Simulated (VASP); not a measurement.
Data:

```
AlN
1.0
    1.53844    -2.73405     0.00000
    1.53844     2.73405     0.00000
    0.00000     0.00000     4.97122
Al N
2 2
Cartesian
  1.53844  -0.91135   2.48561
  1.53844   0.91135   0.00000
  1.53844  -0.91135   4.38462
  1.61761   0.91135   1.89901
```

Method: PBE GGA, VASP's PBE PAW potentials (set 64) (plane waves; VASP). Run with 520 eV cut-off, 7×7×4 Γ-centred mesh, Gaussian smearing of 0.050 eV, potentials Al N.

Q: Estimate the energy per atom (σ→0), pressure.

A: 
- energy per atom (σ→0): -7.426 eV/atom
- pressure: 3.81 GPa

Total energies compare only between runs with the same potentials, cut-off and functional.

The compound is AlN in the wurtzite structure. The cell was not relaxed at this level, atoms are displaced from their ideal sites.
